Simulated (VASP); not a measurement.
Method: PBEsol GGA, VASP's PBE PAW potentials (set 64) (plane waves; VASP). Each cell was relaxed at this level.

Without a dispersion term in the relaxation, distances and binding between the weakly bound layers, chains or molecules are unreliable, and so is what depends on them.

Q: Which of these has an unstable (imaginary) mode at Γ?
A) BaTiO3, P4mm (99)
B) HgS, P3_221 (154)
C) P, Cmce (64)

A: A, BaTiO3, P4mm (99). Its optical Γ-point modes are 114i (×2), 169, 175 (×2), 288, 294 (×2), 332, 465 (×2), 527 cm⁻¹.
